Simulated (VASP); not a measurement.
Given:

```yaml
crystal:
  lattice:
    - [3.56409, 0.00000, 0.00000]
    - [0.00000, 3.56409, 0.00000]
    - [0.00000, 0.00000, 3.56409]
  atoms:
    - { symbol: Al, position: [0.00000, 0.00000, 0.00000] }
    - { symbol: Ni, position: [0.00000, 0.50000, 0.50000], spin: 0.3 }
    - { symbol: Ni, position: [0.50000, 0.00000, 0.50000], spin: 0.3 }
    - { symbol: Ni, position: [0.50000, 0.50000, 0.00000], spin: 0.3 }
```

Calculation: PBE GGA, VASP's PBE PAW potentials (set 64) (plane waves; VASP). Run with 480 eV cut-off, 8×8×8 Γ-centred mesh, first-order Methfessel-Paxton smearing of 0.10 eV, potentials Al Ni.

Each relaxation starts from this cell; other phases were not tried. The cell as given is already under 0.44 GPa at this level, so the volume changes are counted from that pressure, not from zero.

The cell is relaxed at 2 GPa. What happens?

The volume per atom goes from 11.32 to 11.22 Å³ (-0.8 %), and the cell becomes a = b = c = 3.554 Å, α = β = γ = 90.00°, space group Pm-3m.

The cell is relaxed at 20 GPa. What happens?

The volume per atom goes from 11.32 to 10.36 Å³ (-8.4 %), and the cell becomes a = b = c = 3.4610 Å, α = β = γ = 90.00°, space group Pm-3m.

Failed runs are left out, and for metals the shear rows, which the mesh's noise covers.

The compound is Ni3Al in the L1_2 structure. The spin order is the one that the start imposed; others were not tried in this run.
